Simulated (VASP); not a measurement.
# TiI3 (Pm-3m) in VASP: further runs

Runs on TiI3. Level: PBEsol. Tasks: single point.

All numbers are computed with VASP 6.6.1; they aren't measurements. Logs are shortened: lines on timing, memory, paths and dates and some standing lists are left out, and cuts for length are marked.

**1. The cell of the first run**

It takes space group Pm-3m (No. 221, cubic). The conventional cell has a = 5.533 Å, b = 5.533 Å, c = 5.533 Å, α = 90.00°, β = 90.00°, γ = 90.00°. Ti (site symmetry m-3m) has 6 I at 2.77 Å within 3.6 Å. I (site symmetry 4/mmm) has 2 Ti at 2.77 Å within 3.6 Å.

**2. Single point, PBEsol, collinear spin (42.35 Å³/atom)**

Contents of INCAR:

```
SYSTEM = TiI3
ALGO = Normal ; EDIFF = 1E-6
ENCUT = 520 ; GGA = PS
ISIF = 2 ; ISMEAR = 0
ISPIN = 2 ; LASPH = .True.
LCHARG = .False. ; LMAXMIX = 4
LORBIT = 11 ; LREAL = .False.
LWAVE = .False. ; MAGMOM = 0.79 0 0 0
NBANDS = 28 ; NELM = 150
PREC = Accurate ; SIGMA = 0.05
```

Contents of KPOINTS:

```
k-points
0
Gamma
  6 6 6
  0 0 0
```

Contents of POSCAR:

```
TiI3
1.0
    5.5332634191      0.0000000000      0.0000000000
    0.0000000000      5.5332634191      0.0000000000
    0.0000000000      0.0000000000      5.5332634191
Ti I
1 3
Direct
    0.0000000000      0.0000000000      0.0000000000
    0.5000000000      0.0000000000      0.0000000000
    0.0000000000      0.0000000000      0.5000000000
    0.0000000000      0.5000000000      0.0000000000
```

Potentials or basis: VASP PAW PBE potentials, release 64 (Ti_sv, I).

Run with:

```
$ cat potpaw_PBE.64/Ti_sv/POTCAR potpaw_PBE.64/I/POTCAR > POTCAR
$ mpirun -np 1 vasp_std > vasp.out
```

OUTCAR:

```text
SYSTEM = TiI3
   EDIFF = 1E-6
   ENCUT = 520
   GGA = PS
   ISIF = 2
   ISMEAR = 0
   ISPIN = 2
   LASPH = .True.
   LORBIT = 11
   LREAL = .False.
   NELM = 150
   PREC = Accurate

 ion  position               nearest neighbor table
   1  0.000  0.000  0.000-   2 2.77   3 2.77   4 2.77   3 2.77   4 2.77   2 2.77
   2  0.500  0.000  0.000-   1 2.77   1 2.77
   3  0.000  0.000  0.500-   1 2.77   1 2.77
   4  0.000  0.500  0.000-   1 2.77   1 2.77

  LATTYP: Found a simple cubic cell.
 ALAT       =     5.5332634191

  Lattice vectors:

 A1 = (   5.5332634191,   0.0000000000,   0.0000000000)
 A2 = (   0.0000000000,   5.5332634191,   0.0000000000)
 A3 = (   0.0000000000,   0.0000000000,   5.5332634191)

Analysis of symmetry for initial positions (statically):
=====================================================================
 Subroutine PRICEL returns:
 Original cell was already a primitive cell.

 Routine SETGRP: Setting up the symmetry group for a
 simple cubic supercell.

 Subroutine GETGRP returns: Found 48 space group operations
 (whereof 48 operations were pure point group operations)
 out of a pool of 48 trial point group operations.

The static configuration has the point symmetry O_h .

Analysis of symmetry for dynamics (positions and initial velocities):
=====================================================================
 Subroutine PRICEL returns:
 Original cell was already a primitive cell.

 Routine SETGRP: Setting up the symmetry group for a
 simple cubic supercell.

 Subroutine GETGRP returns: Found 48 space group operations
 (whereof 48 operations were pure point group operations)
 out of a pool of 48 trial point group operations.

The dynamic configuration has the point symmetry O_h .

Analysis of structural, dynamic, and magnetic symmetry:
=====================================================================
 Subroutine PRICEL returns:
 Original cell was already a primitive cell.

 Routine SETGRP: Setting up the symmetry group for a
 simple cubic supercell.

 Subroutine GETGRP returns: Found 48 space group operations
 (whereof 48 operations were pure point group operations)
 out of a pool of 48 trial point group operations.

The overall configuration has the point symmetry O_h .

 Subroutine INISYM returns: Found 48 space group operations
 (whereof 48 operations are pure point group operations),
 and found     1 'primitive' translations

----------------------------------------------------------------------------------------

                                     Primitive cell

  volume of cell :     169.4119

  direct lattice vectors                    reciprocal lattice vectors
     5.533263419  0.000000000  0.000000000     0.180725175  0.000000000  0.000000000
     0.000000000  5.533263419  0.000000000     0.000000000  0.180725175  0.000000000
     0.000000000  0.000000000  5.533263419     0.000000000  0.000000000  0.180725175

  length of vectors
     5.533263419  5.533263419  5.533263419     0.180725175  0.180725175  0.180725175

  position of ions in fractional coordinates (direct lattice)
     0.000000000  0.000000000  0.000000000
     0.500000000  0.000000000  0.000000000
     0.000000000  0.000000000  0.500000000
     0.000000000  0.500000000  0.000000000

  ion indices of the primitive-cell ions
   primitive index   ion index
                 1           1
                 2           2
                 3           3
                 4           4

----------------------------------------------------------------------------------------

 KPOINTS: k-points

Automatic generation of k-mesh.
 Grid dimensions read from file:
 generate k-points for:    6    6    6

 Generating k-lattice:

  Cartesian coordinates                     Fractional coordinates (reciprocal lattice)
     0.030120863  0.000000000  0.000000000     0.166666667  0.000000000  0.000000000
     0.000000000  0.030120863  0.000000000     0.000000000  0.166666667  0.000000000
     0.000000000  0.000000000  0.030120863     0.000000000  0.000000000  0.166666667

  Length of vectors
     0.030120863  0.030120863  0.030120863

  Shift w.r.t. Gamma in fractional coordinates (k-lattice)
     0.000000000  0.000000000  0.000000000

 Subroutine IBZKPT returns following result:
 ===========================================

 Found     20 irreducible k-points:

 Following reciprocal coordinates:
            Coordinates               Weight
  0.000000  0.000000  0.000000      1.000000
  0.166667  0.000000  0.000000      6.000000
  0.333333  0.000000  0.000000      6.000000
  0.500000  0.000000  0.000000      3.000000
  0.166667  0.166667  0.000000     12.000000
  0.333333  0.166667  0.000000     24.000000
[... 12 lines left out ...]
  0.500000  0.500000  0.333333      6.000000
  0.500000  0.500000  0.500000      1.000000
   k-points           NKPTS =     20   k-points in BZ     NKDIM =     20   number of bands    NBANDS=     28
   number of dos      NEDOS =    301   number of ions     NIONS =      4
   total plane-waves  NPLWV =  74088
   dimension x,y,z NGX =    42 NGY =   42 NGZ =   42
   dimension x,y,z NGXF=    84 NGYF=   84 NGZF=   84
   ions per type =               1   3
   NGX,Y,Z   is equivalent  to a cutoff of  12.62, 12.62, 12.62 a.u.
   NGXF,Y,Z  is equivalent  to a cutoff of  25.24, 25.24, 25.24 a.u.
 SYSTEM =  TiI3
   PREC   = accura    normal or accurate (medium, high low for compatibility)
   ISTART =      0    job   : 0-new  1-cont  2-samecut
   ICHARG =      2    charge: 1-file 2-atom 10-const
   ISPIN  =      2    spin polarized calculation?
   LNONCOLLINEAR =      F non collinear calculations
   LSORBIT =      F    spin-orbit coupling
   LASPH  =      T    aspherical Exc in radial PAW
   ENCUT  =  520.0 eV  38.22 Ry    6.18 a.u.  10.29 10.29 10.29*2*pi/ulx,y,z
   NELM   =    150;   NELMIN=  2; NELMDL= -5     # of ELM steps
   EDIFF  = 0.1E-05   stopping-criterion for ELM
   LREAL  =      F    real-space projection
   EDIFFG = 0.1E-04   stopping-criterion for IOM
   NSW    =      0    number of steps for IOM
   IBRION =     -1    ionic relax: 0-MD 1-quasi-New 2-CG
   NFREE  =      0    steps in history (QN), initial steepest desc. (CG)
   ISIF   =      2    stress and relaxation
   ISYM   =      2    0-nonsym 1-usesym 2-fastsym
   POTIM  = 0.5000    time-step for ionic-motion
   TEBEG  =    0.0;   TEEND  =   0.0 temperature during run
   PSTRESS=    0.0 pullay stress
   NELECT =      33.0000    total number of electrons
   NUPDOWN=      -1.0000    fix difference up-down
   EMIN   =  10.00;   EMAX   =-10.00  energy-range for DOS
   EFERMI =   0.00;   METHOD = LEGACY
   ISMEAR =     0;   SIGMA  =   0.05  broadening in eV -4-tet -1-fermi 0-gaus
   EFERMI_NEDOS =   21; number of points for ismear=-14 and -15
   IALGO  =     38    algorithm
   IMIX   =      4    mixing-type and parameters
     AMIX     =   0.40;   BMIX     =  1.00
     AMIX_MAG =   1.60;   BMIX_MAG =  1.00
  volume/ion in A,a.u.               =      42.35       285.81
  Fermi-wavevector in a.u.,A,eV,Ry     =   0.948997  1.793344 12.253341  0.900595
  Thomas-Fermi vector in A             =   2.077238
   LORBIT       =     11    0 simple, 1 ext, 2 COOP (PROOUT), +10 PAW based schemes
   GGA     = PS    functional components
   LHFCALC =     F    Hartree Fock is set to
   AEXX    =    0.0000 exact exchange contribution
   IVDW    =     0    specifies the selected vdW correction
   LEPSILON=     F    determine dielectric tensor
   LRPA    =     F    only Hartree local field effects (RPA)
 spin polarized calculation
 Gauss-broadening in eV      SIGMA  =   0.05
  energy-cutoff  :      520.00
  volume of cell :      169.41
 maximum number of plane-waves:      4632
 NGX is ok and might be reduce to    42
   NGX = 21   NGY = 21   NGZ = 21

 number of electron      32.9999993 magnetization       0.8324872

 Free energy of the ion-electron system (eV)
  ---------------------------------------------------
  ext. energy  EPLUGINS =         0.00000000
  ---------------------------------------------------
  free energy    TOTEN  =       -15.70145638 eV

  energy without entropy =      -15.69406879  energy(sigma->0) =      -15.69776258

 E-fermi :   2.7532     XC(G=0):  -7.5954

 val. band max:        2.6318483547   @ k =   0.5000   0.0000   0.0000
 cond. band min:       2.7533008982   @ k =   0.0000   0.0000   0.0000
 fundamental gap:      0.1214525435
 Fermi energy:         2.7532127807

 spin component 1

 k-point     1 :       0.0000    0.0000    0.0000
  band No.  band energies     occupation
      1     -55.5438      1.00000
      2     -31.9056      1.00000
      3     -31.9056      1.00000
      4     -31.9056      1.00000
      5     -10.8783      1.00000
      6      -9.8742      1.00000
[... 20 lines left out ...]
     27       9.0750      0.00000
[... 566 lines left out ...]
      5     -10.0760      1.00000
      6     -10.0760      1.00000
[... 20 lines left out ...]
     27      10.3808      0.00000
     28      10.3808      0.00000
 Fermi energy:         2.7532127807

 spin component 2

 k-point     1 :       0.0000    0.0000    0.0000
  band No.  band energies     occupation
      1     -54.8211      1.00000
      2     -31.1833      1.00000
      3     -31.1833      1.00000
      4     -31.1833      1.00000
      5     -10.8696      1.00000
      6      -9.8812      1.00000
[... 20 lines left out ...]
     27       9.2767      0.00000
[... 567 lines left out ...]
      6     -10.0822      1.00000
[... 20 lines left out ...]
     27      10.4006      0.00000
     28      10.4006      0.00000

------------------------ aborting loop because EDIFF is reached ----------------------------------------

  FORCE on cell =-STRESS in cart. coord.  units (eV):
  Direction    XX          YY          ZZ          XY          YZ          ZX
  --------------------------------------------------------------------------------------
  -------------------------------------------------------------------------------------
  Total       -0.5950888     -0.5950888     -0.5950888      0.0000000      0.0000000      0.0000000
  in kB       -5.6279256     -5.6279256     -5.6279256      0.0000000      0.0000000      0.0000000
  external PRESSURE =      -5.6279256 kB  Pullay stress =       0.0000000 kB

 VOLUME and BASIS-vectors are now :
 -----------------------------------------------------------------------------
  energy-cutoff  :      520.00
  volume of cell :      169.41
      direct lattice vectors                 reciprocal lattice vectors
     5.533263419  0.000000000  0.000000000     0.180725175  0.000000000  0.000000000
     0.000000000  5.533263419  0.000000000     0.000000000  0.180725175  0.000000000
     0.000000000  0.000000000  5.533263419     0.000000000  0.000000000  0.180725175

 POSITION                                       TOTAL-FORCE (eV/Angst)
 -----------------------------------------------------------------------------------
      0.00000      0.00000      0.00000         0.000000      0.000000      0.000000
      2.76663      0.00000      0.00000         0.000000      0.000000      0.000000
      0.00000      0.00000      2.76663         0.000000      0.000000      0.000000
      0.00000      2.76663      0.00000         0.000000      0.000000      0.000000
 -----------------------------------------------------------------------------------
    total drift:                               -0.000000     -0.000000     -0.000000

  FREE ENERGIE OF THE ION-ELECTRON SYSTEM (eV)
  ---------------------------------------------------
  free  energy   TOTEN  =       -15.7014563754 eV

  energy  without entropy=      -15.6940687907  energy(sigma->0) =      -15.69776258

 total charge

# of ion       s       p       d       tot
------------------------------------------
    1        2.139   6.082   1.874  10.096
    2        1.501   2.794   0.019   4.314
    3        1.501   2.794   0.019   4.314
    4        1.501   2.794   0.019   4.314
--------------------------------------------------
tot          6.642  14.465   1.930  23.037

 magnetization (x)

# of ion       s       p       d       tot
------------------------------------------
    1        0.006   0.005   0.723   0.734
    2       -0.001  -0.021   0.004  -0.017
    3       -0.001  -0.021   0.004  -0.017
    4       -0.001  -0.021   0.004  -0.017
--------------------------------------------------
tot          0.004  -0.057   0.736   0.683
```

Run time: 2.8 min. Hardware: 1 thread of Intel Xeon 6975P-C (Granite Rapids), shared host; peak memory 0.38 GiB.

Results:

```yaml
Free_energy: -15.7015 eV
Pressure: -0.6 GPa
Net_moment: 0.83 μB per cell
Site_moments: Ti +0.73; I -0.02 μB
Valence_electrons_inside_the_program's_atomic_spheres: Ti 10.10; I 4.31
```

Levels at points of the mesh, in eV from the Fermi level:
Spin up:
```tsv
k point	band 13	band 14	band 15	band 16	band 17	band 18	band 19	band 20
(0.00, 0.00, 0.00)	-1.94	-1.47	-1.47	-1.47	-0.84	-0.84	-0.84	0.00
(0.50, 0.00, 0.00)	-2.88	-2.18	-1.65	-1.65	-0.83	0.00	0.25	0.25
(0.50, 0.50, 0.00)	-2.94	-2.53	-2.53	-0.87	0.24	0.25	0.25	0.32
(0.50, 0.50, 0.50)	-3.98	-0.86	-0.86	-0.86	0.33	0.33	0.33	2.99
```
Spin down:
| k point | band 13 | band 14 | band 15 | band 16 | band 17 | band 18 | band 19 | band 20 |
| --- | --- | --- | --- | --- | --- | --- | --- | --- |
| (0.00, 0.00, 0.00) | -1.95 | -1.48 | -1.48 | -1.48 | -0.14 | -0.14 | -0.14 | 0.45 |
| (0.50, 0.00, 0.00) | -2.85 | -2.19 | -1.65 | -1.65 | -0.12 | 0.45 | 0.91 | 0.91 |
| (0.50, 0.50, 0.00) | -2.82 | -2.53 | -2.53 | -0.88 | 0.68 | 0.92 | 0.92 | 1.05 |
| (0.50, 0.50, 0.50) | -3.83 | -0.87 | -0.87 | -0.87 | 1.06 | 1.06 | 1.06 | 3.33 |

Caveat: the PAW data sets were made with another functional, which shifts forces and pressure a little; spin-orbit coupling is left out, which moves the levels of the heavy elements; semilocal functionals often make such compounds metallic where correlation or magnetic order opens a gap, which also shifts bond lengths.

**3. Single point, PBEsol, collinear spin (43.18 Å³/atom)**

This run uses another cell than the first one, of 43.18 Å³/atom.

Contents of INCAR:

```
ALGO = Normal
EDIFF = 1E-6
ENCUT = 520
GGA = PS
ISIF = 2
ISMEAR = 0
ISPIN = 2
LASPH = T
LCHARG = F
LMAXMIX = 4
LORBIT = 11
LREAL = F
LWAVE = F
MAGMOM = 0.81 0 0 0
NBANDS = 28
NELM = 150
PREC = Accurate
SIGMA = 0.05
```

Contents of KPOINTS:

```
k-points
0
Gamma
  6 6 6
```

Contents of POSCAR:

```
TiI3
1.0
    5.5691947079      0.0000000000      0.0000000000
    0.0000000000      5.5691947079      0.0000000000
    0.0000000000      0.0000000000      5.5691947079
Ti I
1 3
Direct
    0.0000000000      0.0000000000      0.0000000000
    0.5000000000      0.0000000000      0.0000000000
    0.0000000000      0.0000000000      0.5000000000
    0.0000000000      0.5000000000      0.0000000000
```

Potentials or basis: VASP PAW PBE potentials, release 64 (Ti_sv, I).

Run with:

```
$ cat potpaw_PBE.64/Ti_sv/POTCAR potpaw_PBE.64/I/POTCAR > POTCAR
$ mpirun -np 1 vasp_std > vasp.out
```

Wall time 2.5 min (1 thread of Intel Xeon 6975P-C (Granite Rapids), shared host); peak memory 0.39 GiB.

The run converged. Its results:

* Free energy: -15.6843 eV
* Pressure: -1.1 GPa
* Net moment: 0.84 μB per cell
* Site moments: Ti +0.75; I -0.02 μB
* Valence electrons inside the program's atomic spheres: Ti 10.08; I 4.31

Levels at points of the mesh, in eV from the Fermi level:
Spin up:
| k point | band 13 | band 14 | band 15 | band 16 | band 17 | band 18 | band 19 | band 20 |
| --- | --- | --- | --- | --- | --- | --- | --- | --- |
| (0.00, 0.00, 0.00) | -1.88 | -1.45 | -1.45 | -1.45 | -0.81 | -0.81 | -0.81 | -0.01 |
| (0.50, 0.00, 0.00) | -2.80 | -2.11 | -1.61 | -1.61 | -0.80 | -0.01 | 0.24 | 0.24 |
| (0.50, 0.50, 0.00) | -2.85 | -2.46 | -2.46 | -0.85 | 0.22 | 0.24 | 0.24 | 0.31 |
| (0.50, 0.50, 0.50) | -3.90 | -0.84 | -0.84 | -0.84 | 0.32 | 0.32 | 0.32 | 2.90 |
Spin down:
| k point | band 13 | band 14 | band 15 | band 16 | band 17 | band 18 | band 19 | band 20 |
| --- | --- | --- | --- | --- | --- | --- | --- | --- |
| (0.00, 0.00, 0.00) | -1.90 | -1.46 | -1.46 | -1.46 | -0.09 | -0.09 | -0.09 | 0.46 |
| (0.50, 0.00, 0.00) | -2.76 | -2.12 | -1.62 | -1.62 | -0.07 | 0.46 | 0.92 | 0.92 |
| (0.50, 0.50, 0.00) | -2.74 | -2.46 | -2.46 | -0.87 | 0.67 | 0.92 | 0.92 | 1.06 |
| (0.50, 0.50, 0.50) | -3.75 | -0.86 | -0.86 | -0.86 | 1.07 | 1.07 | 1.07 | 3.25 |

Caveat: the PAW data sets were made with another functional, which shifts forces and pressure a little; spin-orbit coupling is left out, which moves the levels of the heavy elements; semilocal functionals often make such compounds metallic where correlation or magnetic order opens a gap, which also shifts bond lengths.

(Part 1 of 2 ends here.)
